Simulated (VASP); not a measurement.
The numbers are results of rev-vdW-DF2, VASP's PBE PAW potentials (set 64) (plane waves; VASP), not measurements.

VASP ran on this input.

File KPOINTS:
```
Automatic mesh
0
Gamma
10 10 10
0 0 0
```

**INCAR**
```
GGA  =  MK
NELM  =  100
ALGO  =  Normal   ! blocked Davidson
PARAM2  =  0.7114
LCHARG  =  .FALSE.
ENCUT  =  520
LUSE_VDW  =  .TRUE.
SYSTEM  =  HgSe
ISIF  =  2   ! forces and stress, cell fixed
SIGMA  =  0.1   ! width (eV)
LREAL  =  .FALSE.   ! projection in real space or not
PREC  =  Accurate
ISMEAR  =  1
AGGAC  =  0.0
LMAXMIX  =  6   ! l cut-off of mixed one-centre charges
LASPH  =  .TRUE.   ! aspherical one-centre terms
EDIFF  =  1E-7
LWAVE  =  .FALSE.
PARAM1  =  0.1234568
ZAB_VDW  =  -1.8867
```

### POSCAR
```
HgSe
1
    0.0000000000     3.1094582820     3.1094582820
    3.1094582820     0.0000000000     3.1094582820
    3.1094582820     3.1094582820     0.0000000000
Hg Se
1 1
Direct
  0.0000000000   0.0000000000   0.0000000000
  0.2500000000   0.2500000000   0.2500000000
```

POTCAR, in this order: Hg Se (PBE.64 set). Program: vasp_std.

Output of the run:

**OSZICAR**
```
       N       E                     dE             d eps       ncg     rms          rms(c)
DAV:   1     0.114165833189E+03    0.11417E+03   -0.85625E+03  1238   0.123E+03
DAV:   2     0.433231712793E+01   -0.10983E+03   -0.10395E+03  1377   0.274E+02
DAV:   3    -0.502607251674E+00   -0.48349E+01   -0.48146E+01  1467   0.592E+01
DAV:   4    -0.528985566771E+00   -0.26378E-01   -0.26374E-01  1292   0.453E+00
DAV:   5    -0.529140944134E+00   -0.15538E-03   -0.15537E-03  1462   0.328E-01    0.694E+00
DAV:   6    -0.229683676495E+00    0.29946E+00   -0.64358E-01  1759   0.121E+01    0.550E+00
DAV:   7    -0.221276477245E+00    0.84072E-02   -0.11878E-01  1277   0.285E+00    0.258E+00
DAV:   8    -0.220005689470E+00    0.12708E-02   -0.13800E-02  1277   0.169E+00    0.190E-01
DAV:   9    -0.219786936023E+00    0.21875E-03   -0.20860E-03  1427   0.711E-01    0.697E-02
DAV:  10    -0.219773820725E+00    0.13115E-04   -0.18676E-04  1287   0.201E-01    0.304E-02
DAV:  11    -0.219781847006E+00   -0.80263E-05   -0.33226E-05  1352   0.677E-02    0.855E-03
DAV:  12    -0.219780747187E+00    0.10998E-05   -0.66972E-06  1437   0.365E-02    0.356E-03
DAV:  13    -0.219780711424E+00    0.35763E-07   -0.52567E-07  1257   0.591E-03
   1 F= -.21978071E+00 E0= -.21984536E+00  d E =0.193960E-03
```

OUTCAR:
```
------------------------ aborting loop because EDIFF is reached ----------------------------------------
  FORCE on cell =-STRESS in cart. coord.  units (eV):
  Direction    XX          YY          ZZ          XY          YZ          ZX
  --------------------------------------------------------------------------------------
  Total       -0.0045327     -0.0045327     -0.0045327     -0.0000000      0.0000000      0.0000000
  in kB       -0.1207765     -0.1207765     -0.1207765     -0.0000000      0.0000000      0.0000000
  external PRESSURE =      -0.1207765 kB  Pullay stress =       0.0000000 kB
  volume of cell :       60.13
      direct lattice vectors                 reciprocal lattice vectors
     0.000000000  3.109458282  3.109458282    -0.160799713  0.160799713  0.160799713
     3.109458282  0.000000000  3.109458282     0.160799713 -0.160799713  0.160799713
     3.109458282  3.109458282  0.000000000     0.160799713  0.160799713 -0.160799713
  FREE ENERGIE OF THE ION-ELECTRON SYSTEM (eV)
  ---------------------------------------------------
  free  energy   TOTEN  =        -0.2197807114 eV

  energy  without entropy=       -0.2199746712  energy(sigma->0) =       -0.21984536
```
(Selected blocks of OUTCAR.)

### OUTCAR
```
 val. band max:        0.9198860524   @ k =   0.1000   0.0000   0.0000

 cond. band min:       1.0110794121   @ k =   0.0000   0.0000   0.0000


 Fermi energy:         1.0080844222

 k-point     1 :       0.0000    0.0000    0.0000
  band No.  band energies     occupation
      1     -12.0310      2.00000
      2      -5.7800      2.00000
      3      -5.7800      2.00000
      4      -5.7800      2.00000
      5      -5.1511      2.00000
      6      -5.1511      2.00000
      7      -0.1391      2.00000
      8       1.0111      0.94933
      9       1.0111      0.94933
     10       1.0111      0.94933
     11       6.5349      0.00000
     12       6.5349      0.00000
     13       6.5349      0.00000

 k-point     2 :       0.1000    0.0000    0.0000
  band No.  band energies     occupation
      1     -11.9938      2.00000
      2      -5.7626      2.00000
      3      -5.7626      2.00000
      4      -5.7625      2.00000
      5      -5.1526      2.00000
      6      -5.1526      2.00000
      7      -0.6770      2.00000
      8       0.9199      2.01630
      9       0.9199      2.01630
     10       1.3946     -0.00000
     11       6.2290      0.00000
     12       6.6661      0.00000
     13       6.6661      0.00000

 k-point     3 :       0.2000    0.0000    0.0000
  band No.  band energies     occupation
      1     -11.8946      2.00000
      2      -5.7195      2.00000
      3      -5.7195      2.00000
      4      -5.6891      2.00000
      5      -5.1523      2.00000
      6      -5.1523      2.00000
      7      -1.6323      2.00000
      8       0.6939      2.00008
      9       0.6939      2.00008
     10       1.8406     -0.00000
     11       6.0827      0.00000
     12       6.9529      0.00000
     13       6.9529      0.00000

 k-point     4 :       0.3000    0.0000    0.0000
  band No.  band energies     occupation
      1     -11.7682      2.00000
      2      -5.6726      2.00000
      3      -5.6726      2.00000
...
```

Unless said otherwise, spin-orbit coupling is left out, though it shifts the bands of the heavy elements here.

The compound is HgSe in the zinc blende structure. It was relaxed first, which changed the volume by +7 %.
